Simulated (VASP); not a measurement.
# ZrCo2P17 in VASP: further runs

ZrCo2P17 is run at these levels: PBE; tasks: single point.

All numbers are computed with VASP 6.6.1; they aren't measurements. Logs are shortened: lines on timing, memory, paths and dates and some standing lists are left out, and cuts for length are marked.

## Step 1: The cell of the first run

The cell holds a disordered packing, 20 atoms: a = 6.232 Å, b = 6.585 Å, c = 6.512 Å, α = 91.32°, β = 92.46°, γ = 90.74°.

## Step 2: Single point, PBE

INCAR reads:

```
SYSTEM = ZrCo2P17
  PREC = Accurate
  ENCUT = 520
  EDIFF = 1E-7
  ISMEAR = -1
  SIGMA = 0.05
  LREAL = Auto
  LASPH = .TRUE.
  NELM = 100
  ALGO = Normal
  ISIF = 2
  LWAVE = .FALSE.
  LCHARG = .TRUE.
  GGA = PE
  LELF = .TRUE.
  LVHAR = .TRUE.
  ISYM = 0
  NBANDS = 74
```

KPOINTS reads:

```
Automatic mesh
0
Gamma
  1 1 1
  0.25 0.25 0.25
```

POSCAR reads:

```
ZrCo2P17
1.0
    6.2302900000     -0.0420620000     -0.1372180000
   -0.0420620000      6.5845580000     -0.0758190000
   -0.1372180000     -0.0758190000      6.5099230000
P Co Zr
17 2 1
Direct
    0.1317682205      0.8860280236      0.0226655109
    0.4553111281      0.0285635025      0.1016333893
    0.5950716214      0.6482081665      0.7450687255
    0.2101588617      0.8508352756      0.5801120933
    0.7011511267      0.8840517099      0.5143557722
    0.8565023827      0.1210650465      0.2595868760
    0.7064623344      0.4011736728      0.4174164480
    0.4063630222      0.7940624044      0.3101533365
    0.7275415036      0.8489157053     -0.0033125231
    0.6003500654      0.2521080628      0.8610010313
    0.1966505647      0.3285145578      0.2367697195
    0.4913997872      0.5210786280      0.1726637253
    0.4778864333      0.1548396739      0.5612835067
    0.9046673327      0.0668545379      0.7832266966
   -0.0033047317      0.4821458218      0.6325740482
    0.9728646177      0.6761914244      0.3720046604
    0.1906392206      0.3050319665      0.8762580373
    0.2526525037      0.6528882339      0.8224109263
    0.1220474261      0.1939911266      0.5376787586
    0.8835904889      0.4933104588      0.0357924088
```

Potentials or basis: VASP PAW PBE potentials, release 64 (P, Co, Zr_sv).

On the command line:

```
$ cat potpaw_PBE.64/P/POTCAR potpaw_PBE.64/Co/POTCAR potpaw_PBE.64/Zr_sv/POTCAR > POTCAR
$ mpirun -np 1 vasp_std > vasp.out
```

OUTCAR:

```text
SYSTEM = ZrCo2P17
   PREC = Accurate
   ENCUT = 520
   EDIFF = 1E-7
   ISMEAR = -1
   LREAL = Auto
   LASPH = .TRUE.
   NELM = 100
   ISIF = 2
   GGA = PE
   ISYM = 0

 ion  position               nearest neighbor table
   1  0.132  0.886  0.023-  18 2.16   2 2.25  14 2.41   9 2.53   8 2.57   6 2.81  16 2.89   4 2.95
                            20 3.00
   2  0.455  0.029  0.102-   8 2.11   9 2.20   1 2.25  10 2.37   6 2.72  11 2.72  17 2.86
   3  0.595  0.648  0.745-   9 2.21  18 2.21   5 2.30  10 2.73   7 2.77  20 2.78  15 2.86   4 2.94

   4  0.210  0.851  0.580-  18 2.08   8 2.21  16 2.25  19 2.35  13 2.60  14 2.76  15 2.79   3 2.94
                             1 2.95
   5  0.701  0.884  0.514-   8 2.28   3 2.30  13 2.30  16 2.40  14 2.41   6 2.52
   6  0.857  0.121  0.260-   7 2.32  19 2.44  11 2.52   5 2.52   9 2.55   2 2.72   1 2.81  20 2.89

   7  0.706  0.401  0.417-  12 2.20  15 2.29   6 2.32  13 2.38  16 2.47   3 2.77  20 2.84  19 3.02

   8  0.406  0.794  0.310-  12 2.07   2 2.11   4 2.21   5 2.28   1 2.57  16 2.85  13 2.87   9 2.94

   9  0.728  0.849  0.997-   2 2.20   3 2.21  14 2.32   1 2.53   6 2.55  20 2.56  12 2.88  10 2.93
                             8 2.94
  10  0.600  0.252  0.861-  13 2.15  14 2.34   2 2.37  20 2.57  17 2.59   3 2.73  12 2.78   9 2.93

  11  0.197  0.329  0.237-  19 2.23  12 2.28  17 2.35   6 2.52  20 2.57   2 2.72  16 2.84  13 2.95

  12  0.491  0.521  0.173-   8 2.07   7 2.20  11 2.28  20 2.64  10 2.78  18 2.83   9 2.88  17 2.96

  13  0.478  0.155  0.561-  10 2.15  19 2.23   5 2.30   7 2.38   4 2.60   8 2.87  17 2.94  11 2.95

  14  0.905  0.067  0.783-  19 2.30   9 2.32  10 2.34   1 2.41  17 2.41   5 2.41   4 2.76  20 3.23

  15  0.997  0.482  0.633-  16 2.15  19 2.15  18 2.25   7 2.29  17 2.30  20 2.75   4 2.79   3 2.86

  16  0.973  0.676  0.372-  15 2.15   4 2.25   5 2.40   7 2.47  20 2.51  11 2.84   8 2.85   1 2.89

  17  0.191  0.305  0.876-  15 2.30  19 2.33  11 2.35  18 2.35  14 2.41  20 2.54  10 2.59   2 2.86
                            13 2.94  12 2.96
  18  0.253  0.653  0.822-   4 2.08   1 2.16   3 2.21  15 2.25  17 2.35  12 2.83  20 2.93
  19  0.122  0.194  0.538-  15 2.15  11 2.23  13 2.23  14 2.30  17 2.33   4 2.35   6 2.44   7 3.02

  20  0.884  0.493  0.036-  16 2.51  17 2.54   9 2.56  11 2.57  10 2.57  12 2.64  15 2.75   3 2.78
                             7 2.84   6 2.89  18 2.93   1 3.00  14 3.23

IMPORTANT INFORMATION: All symmetrisations will be switched off!
NOSYMM: (Re-)initialisation of all symmetry stuff for point group C_1.

----------------------------------------------------------------------------------------

                                     Primitive cell

  volume of cell :     266.8890

  direct lattice vectors                    reciprocal lattice vectors
     6.230290000 -0.042062000 -0.137218000     0.160588186  0.001064953  0.003397326
    -0.042062000  6.584558000 -0.075819000     0.001064953  0.151897914  0.001791554
    -0.137218000 -0.075819000  6.509923000     0.003397326  0.001791554  0.153704123

  length of vectors
     6.231942833  6.585128836  6.511810406     0.160627648  0.151912212  0.153752103

  position of ions in fractional coordinates (direct lattice)
     0.131768220  0.886028024  0.022665511
     0.455311128  0.028563502  0.101633389
     0.595071621  0.648208166  0.745068725
     0.210158862  0.850835276  0.580112093
     0.701151127  0.884051710  0.514355772
     0.856502383  0.121065047  0.259586876
[... 12 lines left out ...]
     0.122047426  0.193991127  0.537678759
     0.883590489  0.493310459  0.035792409

  ion indices of the primitive-cell ions
   primitive index   ion index
                 1           1
                 2           2
                 3           3
                 4           4
                 5           5
                 6           6
[... 12 lines left out ...]
                19          19
                20          20

----------------------------------------------------------------------------------------

 KPOINTS: Automatic mesh

Automatic generation of k-mesh.
 Grid dimensions read from file:
 generate k-points for:    1    1    1

 Generating k-lattice:

  Cartesian coordinates                     Fractional coordinates (reciprocal lattice)
     0.160588186  0.001064953  0.003397326     1.000000000  0.000000000  0.000000000
     0.001064953  0.151897914  0.001791554     0.000000000  1.000000000  0.000000000
     0.003397326  0.001791554  0.153704123    -0.000000000 -0.000000000  1.000000000

  Length of vectors
     0.160627648  0.151912212  0.153752103

  Shift w.r.t. Gamma in fractional coordinates (k-lattice)
     0.250000000  0.250000000  0.250000000

 Subroutine IBZKPT returns following result:
 ===========================================

 Found      1 irreducible k-points:

 Following reciprocal coordinates:
            Coordinates               Weight
  0.250000  0.250000  0.250000      2.000000
   k-points           NKPTS =      1   k-points in BZ     NKDIM =      1   number of bands    NBANDS=     74
   number of dos      NEDOS =    301   number of ions     NIONS =     20
   total plane-waves  NPLWV = 115200
   dimension x,y,z NGX =    48 NGY =   50 NGZ =   48
   dimension x,y,z NGXF=    96 NGYF=  100 NGZF=   96
   ions per type =              17   2   1
   NGX,Y,Z   is equivalent  to a cutoff of  12.80, 12.62, 12.25 a.u.
   NGXF,Y,Z  is equivalent  to a cutoff of  25.61, 25.25, 24.51 a.u.
 SYSTEM =  ZrCo2P17
   PREC   = accura    normal or accurate (medium, high low for compatibility)
   ISTART =      0    job   : 0-new  1-cont  2-samecut
   ICHARG =      2    charge: 1-file 2-atom 10-const
   ISPIN  =      1    spin polarized calculation?
   LNONCOLLINEAR =      F non collinear calculations
   LSORBIT =      F    spin-orbit coupling
   LASPH  =      T    aspherical Exc in radial PAW
   ENCUT  =  520.0 eV  38.22 Ry    6.18 a.u.  11.59 12.24 12.11*2*pi/ulx,y,z
   NELM   =    100;   NELMIN=  2; NELMDL= -5     # of ELM steps
   EDIFF  = 0.1E-06   stopping-criterion for ELM
   LREAL  =      T    real-space projection
   EDIFFG = 0.1E-05   stopping-criterion for IOM
   NSW    =      0    number of steps for IOM
   IBRION =     -1    ionic relax: 0-MD 1-quasi-New 2-CG
   NFREE  =      0    steps in history (QN), initial steepest desc. (CG)
   ISIF   =      2    stress and relaxation
   ISYM   =      0    0-nonsym 1-usesym 2-fastsym
   POTIM  = 0.5000    time-step for ionic-motion
   TEBEG  =    0.0;   TEEND  =   0.0 temperature during run
   PSTRESS=    0.0 pullay stress
   NELECT =     115.0000    total number of electrons
   NUPDOWN=      -1.0000    fix difference up-down
   EMIN   =  10.00;   EMAX   =-10.00  energy-range for DOS
   EFERMI =   0.00;   METHOD = LEGACY
   ISMEAR =    -1;   SIGMA  =   0.05  broadening in eV -4-tet -1-fermi 0-gaus
   EFERMI_NEDOS =   21; number of points for ismear=-14 and -15
   IALGO  =     38    algorithm
   IMIX   =      4    mixing-type and parameters
     AMIX     =   0.40;   BMIX     =  1.00
     AMIX_MAG =   1.60;   BMIX_MAG =  1.00
  volume/ion in A,a.u.               =      13.34        90.05
  Fermi-wavevector in a.u.,A,eV,Ry     =   1.236509  2.336663 20.802684  1.528954
  Thomas-Fermi vector in A             =   2.371114
   LORBIT       =      0    0 simple, 1 ext, 2 COOP (PROOUT), +10 PAW based schemes
   GGA     = PE    functional components
   LHFCALC =     F    Hartree Fock is set to
   AEXX    =    0.0000 exact exchange contribution
   IVDW    =     0    specifies the selected vdW correction
   LEPSILON=     F    determine dielectric tensor
   LRPA    =     F    only Hartree local field effects (RPA)
 non-spin polarized calculation
  energy-cutoff  :      520.00
  volume of cell :      266.89
 maximum number of plane-waves:      7180
 NGX is ok and might be reduce to    48
   NGX = 23   NGY = 25   NGZ = 25

 number of electron     115.0000006 magnetization

 Free energy of the ion-electron system (eV)
  ---------------------------------------------------
  ext. energy  EPLUGINS =         0.00000000
  ---------------------------------------------------
  free energy    TOTEN  =      -111.98977043 eV

  energy without entropy =     -111.89937774  energy(sigma->0) =     -111.94457409

 E-fermi :  10.6980     XC(G=0): -11.8126

 val. band max:       10.6867671850   @ k =   0.2500   0.2500   0.2500
 cond. band min:      11.3364990492   @ k =   0.2500   0.2500   0.2500
 fundamental gap:      0.6497318642
 Fermi energy:        10.6980429424

 k-point     1 :       0.2500    0.2500    0.2500
  band No.  band energies     occupation
      1     -37.7823      2.00000
      2     -16.0599      2.00000
      3     -16.0514      2.00000
      4     -16.0318      2.00000
      5      -5.6691      2.00000
      6      -4.4460      2.00000
[... 61 lines left out ...]
     68      13.3201      0.00000
     69      13.3838      0.00000
 [bands above 69 left out]

------------------------ aborting loop because EDIFF is reached ----------------------------------------

  FORCE on cell =-STRESS in cart. coord.  units (eV):
  Direction    XX          YY          ZZ          XY          YZ          ZX
  --------------------------------------------------------------------------------------
  -------------------------------------------------------------------------------------
  Total       26.4784282     26.7858501     37.4531794      3.8990277     -5.6091348      8.0023695
  in kB      158.9542494    160.7997525    224.8374400     23.4064884    -33.6725355     48.0395068
  external PRESSURE =     181.5304806 kB  Pullay stress =       0.0000000 kB

 VOLUME and BASIS-vectors are now :
 -----------------------------------------------------------------------------
  energy-cutoff  :      520.00
  volume of cell :      266.89
      direct lattice vectors                 reciprocal lattice vectors
     6.230290000 -0.042062000 -0.137218000     0.160588186  0.001064953  0.003397326
    -0.042062000  6.584558000 -0.075819000     0.001064953  0.151897914  0.001791554
    -0.137218000 -0.075819000  6.509923000     0.003397326  0.001791554  0.153704123

 POSITION                                       TOTAL-FORCE (eV/Angst)
 -----------------------------------------------------------------------------------
      0.78058      5.82684      0.06229         0.526155     -0.151401     -0.687382
      2.82157      0.16122      0.59698         0.163678      0.868629     -1.044836
      3.57797      4.18664      4.71954        -0.912198     -0.054473     -0.049973
      1.19396      5.54955      3.68314        -0.253449      0.567276     -0.348850
      4.26061      5.75260      3.18518         0.146962     -0.271864      0.252947
      5.29555      0.74145      1.56318         0.191754      0.640439      0.473689
[... 12 lines left out ...]
      0.67845      1.23145      3.46879         0.996333     -1.081515     -0.266260
      5.47936      3.20835      0.07436        -0.532983      0.720410     -0.834396
 -----------------------------------------------------------------------------------
    total drift:                               -0.007809      0.006479     -0.002267

  FREE ENERGIE OF THE ION-ELECTRON SYSTEM (eV)
  ---------------------------------------------------
  free  energy   TOTEN  =      -111.9897704288 eV

  energy  without entropy=     -111.8993777450  energy(sigma->0) =     -111.94457409
```

Run time: 49 s. Hardware: 1 thread of Intel Xeon 6975P-C (Granite Rapids), shared host; peak memory 0.33 GiB.

What came out:

| Item | Value |
| --- | --- |
| Free energy | -111.9898 eV |
| Pressure | 18.2 GPa |
| Largest force | 1.937 eV/Å |
| Band gap on the k mesh | zero (an odd number of electrons rules out a gap without spin polarisation) |

Forces on the atoms (eV/Å):
```
P    0.526 -0.151 -0.687
P    0.164  0.869 -1.045
P   -0.912 -0.054 -0.050
P   -0.253  0.567 -0.349
P    0.147 -0.272  0.253
P    0.192  0.640  0.474
P   -1.341 -1.377  0.239
P    0.080 -0.353  1.176
P   -0.687 -0.450  0.528
P   -0.643 -0.118 -0.258
P    0.176 -0.379 -0.206
P   -0.691 -0.343 -0.703
P   -0.109  0.592  0.077
P    0.635 -0.283  0.179
P    0.392  1.016  1.056
P    0.191  0.731  0.563
P    1.113  0.256  0.054
Co   0.560 -0.529 -0.201
Co   0.996 -1.082 -0.266
Zr  -0.533  0.720 -0.834
```

Caveat: the k points lie up to 1.01 Å⁻¹ apart, too coarse for converged energies and pressures of a metal; the atoms stand as in a frame of molecular dynamics; the run has no spin polarisation. Spin polarisation is off, so any magnetic state and its effect on volume and gap are missing.

## Step 3: Single point, PBE

INCAR reads:

```
ALGO = Normal ; EDIFF = 1E-6
ENCUT = 520 ; GGA = PE
ISIF = 2 ; ISMEAR = -1
ISYM = 0 ; LASPH = True
LCHARG = False ; LREAL = Auto
LWAVE = False ; NBANDS = 74
NELM = 60 ; PREC = Accurate
SIGMA = 0.05
```

KPOINTS is that of step 2.

POSCAR reads:

```
ZrCo2P17
1.0
    6.2302900000     -0.0420620000     -0.1372180000
   -0.0420620000      6.5845580000     -0.0758190000
   -0.1372180000     -0.0758190000      6.5099230000
P Co Zr
17 2 1
Direct
    0.1033596833      0.8859819104      0.0116430058
    0.4306498497      0.0461233594      0.0939994126
    0.5919372778      0.6647341068      0.7562116978
    0.2151119487      0.8479492871      0.5624872826
    0.7143789322      0.9007320489      0.5390497325
    0.8718354705      0.1321635231      0.2712016756
    0.6792465336      0.3834196570      0.4038499911
    0.4417769095      0.8051549694      0.3194393833
    0.7208158879      0.8628412008      0.0132285238
    0.5976381176      0.2692753372      0.8479829783
    0.2155895569      0.3525614098      0.2486701642
    0.4904922514      0.5341908374      0.1376629464
    0.4798666885      0.1827986498      0.5499697858
    0.9210471296      0.0860923045      0.7949285541
   -0.0181554314      0.4828319596      0.6435418029
    0.9811340339      0.6784438602      0.3869015325
    0.2045528642      0.3263995630      0.8759539281
    0.2474201624      0.6591793600      0.8179973588
    0.1423472825      0.1911237442      0.5265694265
    0.8783619448      0.5041047879      0.0387047267
```

Potentials or basis: VASP PAW PBE potentials, release 64 (P, Co, Zr_sv).

On the command line:

```
$ cat potpaw_PBE.64/P/POTCAR potpaw_PBE.64/Co/POTCAR potpaw_PBE.64/Zr_sv/POTCAR > POTCAR
$ mpirun -np 1 vasp_std > vasp.out
```

Wall time 46 s (1 thread of Intel Xeon 6975P-C (Granite Rapids), shared host); peak memory 0.32 GiB.

The run converged. Its results:

- Free energy: -112.1993 eV
- Pressure: 18.2 GPa
- Largest force: 1.551 eV/Å
- Band gap on the k mesh: zero (an odd number of electrons rules out a gap without spin polarisation)

Forces on the atoms (eV/Å):
```
P    1.161  0.169 -0.314
P   -0.283 -0.337 -0.278
P   -0.480  0.505 -0.270
P    0.030  0.982 -0.019
P   -0.041 -0.490 -0.595
P    0.192  0.515  0.355
P    1.335  0.782 -0.111
P    0.080  0.021  0.080
P   -0.812 -0.184  0.326
P   -0.061 -0.234  0.803
P   -1.118 -0.278 -0.980
P   -1.151  0.567  0.422
P   -0.272 -1.253  0.753
P    0.813 -0.199 -0.180
P   -0.326 -0.101 -0.296
P   -0.732  0.462 -0.108
P    0.603 -0.174  0.225
Co   0.533 -0.357  0.368
Co  -0.271 -0.763  0.323
Zr   0.799  0.367 -0.503
```

Stress tensor (GPa, compression positive):
```
19.26  3.69  3.92
 3.69 14.12 -4.30
 3.92 -4.30 21.11
```

Levels at points of the mesh, in eV from the Fermi level:
```
           k point  band 56  band 57  band 58  band 59  band 60  band 61
(0.25, 0.25, 0.25)    -0.56    -0.19     0.00     0.62     0.89     0.99
```

Caveat: the k points lie up to 1.01 Å⁻¹ apart, too coarse for converged energies and pressures of a metal; the atoms stand as in a frame of molecular dynamics; the run has no spin polarisation.

## Step 4: Single point, PBE

INCAR reads:

```
SYSTEM = ZrCo2P17
ALGO = Normal ; EDIFF = 1E-6
ENCUT = 520 ; GGA = PE
ISIF = 2 ; ISMEAR = -1
ISYM = 0 ; LASPH = .True.
LCHARG = .True. ; LELF = .True.
LREAL = Auto ; LVHAR = .True.
LWAVE = .False. ; NBANDS = 74
NELM = 80 ; PREC = Accurate
SIGMA = 0.05
```

KPOINTS is that of step 3.

POSCAR reads:

```
ZrCo2P17
1.0
    6.2302900000     -0.0420620000     -0.1372180000
   -0.0420620000      6.5845580000     -0.0758190000
   -0.1372180000     -0.0758190000      6.5099230000
P Co Zr
17 2 1
Direct
    0.1102688785      0.8835965523     -0.0135240798
    0.3980882293      0.0473568174      0.0892826869
    0.5886649940      0.6626270369      0.7535542513
    0.1952253743      0.8664658525      0.5617733128
    0.6996324373      0.8956398424      0.5157091230
    0.8498101725      0.1227197438      0.2642946377
    0.6667763712      0.3824295908      0.4063344757
    0.4095775976      0.8037989240      0.3265010430
    0.6902892996      0.8619238666      0.0101391864
    0.5766678888      0.2597749516      0.8611882339
    0.1779331906      0.3510434457      0.2365199096
    0.4640296075      0.5216849658      0.1619897573
    0.4797850596      0.1757442931      0.5715423827
    0.9095799821      0.0790668717      0.7824509625
   -0.0415844914      0.4852073045      0.6251568247
    0.9493941368      0.6881871371      0.3858624173
    0.2124572341      0.3370341292      0.8724646278
    0.2480701768      0.6655130622      0.8000505119
    0.1471921114      0.1896685580      0.5142962348
    0.8741601835      0.5238351556      0.0204703143
```

On the command line:

```
$ cat potpaw_PBE.64/P/POTCAR potpaw_PBE.64/Co/POTCAR potpaw_PBE.64/Zr_sv/POTCAR > POTCAR
$ mpirun -np 1 vasp_std > vasp.out
```

It took 46 s on 1 thread of Intel Xeon 6975P-C (Granite Rapids), shared host; peak memory 0.33 GiB.

The run converged. Its results:

```
Free energy            : -112.3528 eV
Pressure               : 19.6 GPa
Largest force          : 2.031 eV/Å
Band gap on the k mesh : zero (an odd number of electrons rules out a gap without spin polarisation)
```

Forces in eV/Å, atoms in the order of the input:
```
P   -0.701  0.148  0.340
P    0.916 -0.526  0.455
P   -0.702  0.462 -0.800
P   -0.504  0.027  0.076
P   -0.068  0.174  0.447
P    0.162  0.585  0.175
P    0.974 -0.046 -0.057
P    0.690 -0.066 -1.333
P   -0.246  0.427  0.315
P    0.795  0.692  1.736
P   -0.295 -0.430 -0.632
P    0.250  0.863 -0.035
P   -0.344 -0.779 -1.087
P    0.663  0.299  0.006
P    0.536 -1.195  0.790
P    0.073  0.637 -0.977
P   -0.717  0.184 -0.193
Co  -0.316 -1.262 -0.068
Co  -1.427 -0.045  0.371
Zr   0.260 -0.151  0.472
```

Stress tensor (GPa, compression positive):
```
19.11  1.83  3.16
 1.83 14.89 -5.20
 3.16 -5.20 24.93
```

Levels at points of the mesh, in eV from the Fermi level:
| k point | band 54 | band 55 | band 56 | band 57 | band 58 | band 59 | band 60 | band 61 | band 62 | band 63 |
| --- | --- | --- | --- | --- | --- | --- | --- | --- | --- | --- |
| (0.25, 0.25, 0.25) | -0.92 | -0.78 | -0.67 | -0.41 | 0.00 | 0.56 | 0.76 | 0.91 | 1.40 | 1.55 |

Caveat: the k points lie up to 1.01 Å⁻¹ apart, too coarse for converged energies and pressures of a metal; the atoms stand as in a frame of molecular dynamics; the run has no spin polarisation. Spin polarisation is off, so any magnetic state and its effect on volume and gap are missing.

## Step 5: Overview

```tsv
cell	gap on the mesh (eV)	pressure (GPa)	largest force (eV/Å)
as given, atomic positions A	none	18.2	1.94
as given, atomic positions B	none	18.2	1.55
as given, atomic positions C	none	19.6	2.03
```

Alike in all rows: task single point; level PBE; potentials or basis VASP PAW PBE potentials, release 64 (P, Co, Zr_sv); no spin polarisation; k mesh 1 × 1 × 1, shifted; cutoff (eV) 520; smearing fermi-dirac 0.05 eV.

Caveats: all runs use coarse meshes; the atoms stand as in a frame of molecular dynamics; the run has no spin polarisation.

Total energies depend on the potentials used, so only differences within one code and one set of settings carry meaning.
